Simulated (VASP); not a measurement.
Wanted: the native input for a VASP 6.6.1 run.

* Task: single point
* Functional: PBE
* Potentials or basis: VASP PAW PBE potentials, release 64 (Mg, N, Be, F, La)
* Cutoff: 520 eV
* k mesh: 4 × 3 × 2
* Occupations: methfessel-paxton, width 0.15 eV
* Spin: no spin polarisation
* Dipole correction: no
* Further INCAR settings: ALGO = Normal; EDIFF = 1e-07; NBANDS = 45

The structure of LaMg2Be4N4F3 (an interface model) lies in POSCAR:

```
LaMg2Be4N4F3
1.0
    3.3816880000      0.0388240000     -0.0131060000
    0.9989830000      4.5644520000     -0.0066930000
   -0.0361420000     -0.0063080000      9.5279000000
Mg N Be F La
2 4 4 3 1
Direct
    0.1342528161      0.8622369028      0.1002198248
    0.6895615221      0.7295739149      0.4332041091
    0.5598323118      0.0627498548      0.1269229470
    0.1691207774      0.0471100542      0.3618462415
    0.6672219478      0.5373361160      0.2571550920
    0.2690471706      0.5768297387      0.5106438831
    0.6983278704      0.3544930516      0.0661698703
    0.2920205389      0.3752803240      0.3039681328
    0.8330175634      0.2151212654      0.2512308415
    0.0626912254      0.2361259804      0.4969289164
    0.3303193692      0.4646878710      0.8490490372
    1.0063843432      0.0790057847      0.6304657332
    0.0357477778     -0.0971502125      0.8610320516
    0.6631584673      0.7425818985      0.7436424034
```

The cell was built by a generator and needn't be a form met in nature.

One way to write it, as run:

INCAR

```
SYSTEM = LaMg2Be4N4F3
PREC = Accurate
ENCUT = 520
EDIFF = 1E-7
ISMEAR = 1
SIGMA = 0.15
LREAL = .False.
LASPH = .True.
NELM = 100
ALGO = Normal
ISIF = 2
LWAVE = .False.
LCHARG = .True.
GGA = PE
LELF = .True.
LVHAR = .True.
NBANDS = 45
```

KPOINTS

```
Automatic mesh
0
Gamma
  4 3 2
  0 0 0
```

Potentials or basis: VASP PAW PBE potentials, release 64 (Mg, N, Be, F, La).

Command:

```console
$ cat potpaw_PBE.64/Mg/POTCAR potpaw_PBE.64/N/POTCAR potpaw_PBE.64/Be/POTCAR potpaw_PBE.64/F/POTCAR potpaw_PBE.64/La/POTCAR > POTCAR
$ mpirun -np 1 vasp_std > vasp.out
```

Results of the run:

* Pressure: 21.0 GPa
* Largest force: 7.117 eV/Å
* Band gap on the k mesh: 0.02 eV, indirect (least direct gap 0.05 eV)

Caveat: the k mesh is coarse (spacing up to 0.48 Å⁻¹), so the values aren't converged; so large a pressure means that the cell lies far from this level's equilibrium, or that cutoff or potentials fall short; spin-orbit coupling is left out, which moves the levels of the heavy elements.

Wall time 83 s on 1 thread of AMD EPYC 9R45 96-Core Processor (Zen 5) (shared host), peak memory 0.29 GiB.
